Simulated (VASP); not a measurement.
Method: PBEsol GGA, VASP's PBE PAW potentials (set 64) (plane waves; VASP).

VASP ran on this input.

**INCAR**
```
# general
SYSTEM  = P
PREC    = Accurate
ENCUT   = 500
LREAL   = .False.
LASPH   = .True.

# electronic loop
EDIFF   = 1E-6
NELM    = 100
ALGO    = Normal

# smearing
ISMEAR  = 1
SIGMA   = 0.1

# functional
GGA     = PS

# ions
IBRION  = 2
NSW     = 40
ISIF    = 3
EDIFFG  = -0.02
PSTRESS = 450

# output
LWAVE   = .False.
LCHARG  = .False.
```

### KPOINTS
```
Automatic mesh
0
Gamma
10 10 9
0 0 0
```

POSCAR:
```
P
1
    1.6211648937    -4.5572249841     0.0000000000
    1.6211648937     4.5572249841     0.0000000000
    0.0000000000     0.0000000000     3.2512773914
P
4
Direct
  0.1213600618   0.8786399382   0.0004663699
  0.3786399382   0.6213600618   0.5004663699
  0.6213600618   0.3786399382   0.4995336301
  0.8786399382   0.1213600618   0.9995336301
```

POTCAR, in this order: P (PBE.64 set). Program: vasp_std.

Energy and stress use the plane-wave basis of the starting cell.

Task: Predict the energy per atom (σ→0), volume per atom, band gap (on the k-mesh).

Result: 
```json
{
 "energy per atom (σ→0)": "-5.220 eV/atom",
 "band gap (on the k-mesh)": "none (metal, semimetal or under 0.01 eV)",
 "volume_per_atom": "11.23 Å³/atom"
}
```

**OSZICAR**
```
...
DAV:   4    -0.208765241797E+02   -0.13428E-06   -0.14684E-07  2458   0.293E-03
  10 F= -.82687920E+01 E0= -.82688435E+01  d E =-.171714E-03
       N       E                     dE             d eps       ncg     rms          rms(c)
DAV:   1    -0.208814672590E+02   -0.49432E-02   -0.13926E-03  5360   0.233E-01    0.259E-02
DAV:   2    -0.208814693394E+02   -0.20804E-05   -0.44252E-05  5056   0.486E-02    0.133E-02
DAV:   3    -0.208814680847E+02    0.12547E-05   -0.11339E-06  4070   0.739E-03    0.510E-03
DAV:   4    -0.208814677189E+02    0.36581E-06   -0.45973E-07  2566   0.481E-03
  11 F= -.82688698E+01 E0= -.82689008E+01  d E =-.778145E-04
```

The crystal is phosphorus squeezed from the black structure. Its puckered layers have collapsed into a hypothetical Fmmm structure, where each atom has five near neighbours in place of three. Real phosphorus is simple cubic at this pressure. This run relaxes it under an external pressure of 45 GPa. Symmetry was kept, so distortions that lower it aren't found.
